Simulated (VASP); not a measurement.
A VASP calculation is set up with these files.

**POSCAR**
```
CuSe
1
    3.7420520000     0.0000000000     0.0000000000
   -1.8710260000     3.2407120000     0.0000000000
    0.0000000000     0.0000000000     6.1286170000
Cu Se
2 2
Direct
  0.6666670000   0.3333330000   0.0000000000
  0.3333330000   0.6666670000   0.5000000000
  0.6666670000   0.3333330000   0.6252000000
  0.3333330000   0.6666670000   0.1252000000
```

### INCAR
```
SYSTEM = CuSe
PREC = Accurate
ENCUT = 400
EDIFF = 1E-6
NELM = 25
ALGO = VeryFast
LREAL = .FALSE.
LASPH = .TRUE.
ISMEAR = 0
SIGMA = 0.05
GGA = PE
LMAXMIX = 4
LWAVE = .FALSE.
LCHARG = .FALSE.
ISIF = 2
HFSCREEN = 0.2
AEXX = 0.25
LHFCALC = .TRUE.
PRECFOCK = Fast
ISYM = 3
```

### KPOINTS
```
Automatic mesh
0
Gamma
2 2 2
0 0 0
```

POTCAR, in this order: Cu Se (PBE.64 set). Program: vasp_std.

The resulting files:

### standard output
```
 POSCAR found type information on POSCAR CuSe
 POSCAR found :  2 types and       4 ions
 Reading from existing POTCAR
 Reading from existing POTCAR
 LDA part: xc-table for (Slater+PW92), standard interpolation
 POSCAR, INCAR and KPOINTS ok, starting setup
 WAVECAR not read
 entering main loop
       N       E                     dE             d eps       ncg     rms          rms(c)
RMM:   1    -0.169026826700E+04   -0.16903E+04   -0.12400E+04    84   0.169E+03
RMM:   2    -0.183382142937E+04   -0.14355E+03   -0.23318E+03    84   0.344E+02
RMM:   3    -0.185780882909E+04   -0.23987E+02   -0.39063E+02    84   0.218E+02
RMM:   4    -0.186792794284E+04   -0.10119E+02   -0.14385E+02    84   0.127E+02
RMM:   5    -0.187006999666E+04   -0.21421E+01   -0.81771E+01    84   0.113E+02
RMM:   6    -0.187169669331E+04   -0.16267E+01   -0.51040E+01    84   0.761E+01
RMM:   7    -0.187278404296E+04   -0.10873E+01   -0.40274E+01    84   0.766E+01
RMM:   8    -0.187295882663E+04   -0.17478E+00   -0.32089E+01    84   0.640E+01
RMM:   9    -0.187024662095E+04    0.27122E+01    0.21116E+00   296   0.638E+01
RMM:  10    -0.187116219585E+04   -0.91557E+00    0.60253E+00   305   0.391E+01
RMM:  11    -0.187118520916E+04   -0.23013E-01    0.49399E+00   310   0.346E+01
RMM:  12    -0.187145227463E+04   -0.26707E+00    0.16439E+00   312   0.353E+01    0.485E+00
RMM:  13     0.135288411616E+03    0.20067E+04   -0.89222E+01   324   0.162E+02    0.211E+01
RMM:  14     0.128150816604E+03   -0.71376E+01   -0.13523E+02   325   0.169E+02    0.157E+01
RMM:  15     0.141212755906E+03    0.13062E+02   -0.94517E+01   325   0.194E+02    0.125E+01
RMM:  16     0.134237152429E+03   -0.69756E+01   -0.49652E+01   307   0.927E+01    0.906E+00
RMM:  17     0.142121121772E+03    0.78840E+01   -0.28065E+01   311   0.129E+02    0.732E+00
RMM:  18     0.137426295970E+03   -0.46948E+01   -0.21370E+01   305   0.583E+01    0.586E+00
RMM:  19     0.141885457145E+03    0.44592E+01   -0.12922E+01   304   0.928E+01    0.469E+00
RMM:  20     0.138750672359E+03   -0.31348E+01   -0.12403E+01   294   0.419E+01    0.387E+00
RMM:  21     0.141577861066E+03    0.28272E+01   -0.76154E+00   297   0.722E+01    0.320E+00
RMM:  22     0.139397305632E+03   -0.21806E+01   -0.85970E+00   292   0.359E+01    0.284E+00
RMM:  23     0.141309011302E+03    0.19117E+01   -0.69605E+00   301   0.628E+01    0.257E+00
RMM:  24     0.139624181016E+03   -0.16848E+01   -0.77592E+00   294   0.340E+01    0.236E+00
RMM:  25     0.141175793886E+03    0.15516E+01   -0.68513E+00   298   0.586E+01

 -----------------------------------------------------------------------------
|                                                                             |
|           W    W    AA    RRRRR   N    N  II  N    N   GGGG   !!!           |
|           W    W   A  A   R    R  NN   N  II  NN   N  G    G  !!!           |
|           W    W  A    A  R    R  N N  N  II  N N  N  G       !!!           |
|           W WW W  AAAAAA  RRRRR   N  N N  II  N  N N  G  GGG   !            |
|           WW  WW  A    A  R   R   N   NN  II  N   NN  G    G                |
|           W    W  A    A  R    R  N    N  II  N    N   GGGG   !!!           |
|                                                                             |
|     The electronic self-consistency was not achieved in the given           |
|     number of steps (NELM). The forces and other quantities evaluated       |
|     might not be reliable so examine the results carefully. If you find     |
|     spurious results, we suggest increasing NELM, if you were close to      |
|     convergence or switching to a different ALGO or adjusting the           |
|     density mixing parameters otherwise.                                    |
|                                                                             |
 -----------------------------------------------------------------------------

   1 F= 0.14117579E+03 E0= 0.14118087E+03  d E =-.101464E-01
```

File OUTCAR:
```
------------------------ aborting loop EDIFF was not reached (unconverged)  ----------------------------
  FORCE on cell =-STRESS in cart. coord.  units (eV):
  Direction    XX          YY          ZZ          XY          YZ          ZX
  --------------------------------------------------------------------------------------
  Total     -267.6430716   -267.6430560   -269.8405382      0.0000000      0.0000000      0.0000000
  in kB    -5769.7082173  -5769.7078816  -5817.0800438      0.0000000      0.0000000      0.0000000
  external PRESSURE =   -5785.4987142 kB  Pullay stress =       0.0000000 kB
  volume of cell :       74.32
      direct lattice vectors                 reciprocal lattice vectors
     3.742052000  0.000000000  0.000000000     0.267233058  0.154287083  0.000000000
    -1.871026000  3.240712000  0.000000000     0.000000000  0.308574165  0.000000000
     0.000000000  0.000000000  6.128617000     0.000000000  0.000000000  0.163168950
 POSITION                                       TOTAL-FORCE (eV/Angst)
 -----------------------------------------------------------------------------------
      1.87103      1.08024      0.00000        -0.000000      0.000000     -0.048399
     -0.00000      2.16048      3.06431         0.000000     -0.000000     -0.048399
      1.87103      1.08024      3.83161        -0.000000      0.000000      0.048399
     -0.00000      2.16048      0.76730         0.000000     -0.000000      0.048399
 -----------------------------------------------------------------------------------
    total drift:                               -0.250468      0.001983      0.427282
  FREE ENERGIE OF THE ION-ELECTRON SYSTEM (eV)
  ---------------------------------------------------
  free  energy   TOTEN  =       141.1757938861 eV

  energy  without entropy=      141.1859403028  energy(sigma->0) =      141.18086709

  exchange ACFDT corr.  =        -0.04093520  see jH, gK, PRB 81, 115126
```
(Selected blocks of OUTCAR.)

Problem. Read the log: what went wrong, and how is it fixed?

Solution. The cause: a hybrid functional was run with ALGO = VeryFast. The run did not converge; its last values are not results. Against the sound run, the energy per atom (σ→0) increases by 39.345 eV/atom; the pressure falls by 587.13 GPa; the largest force falls by 0.342 eV/Å. To mend it, set ALGO = Normal and raise NELM to 100: the mended run needs 43 steps, more than the 25 allowed here.

The mended run (HSE06 screened hybrid, plane waves, VASP's PBE PAW potentials (set 64)) converges, and its OSZICAR ends with
```
   1 F= -.16200798E+02 E0= -.16200798E+02  d E =-.720644E-09
```

The structure was generated: CuSe was put into the wurtzite type (P6_3mc), which need not be its known phase. The cell was not relaxed at this level.
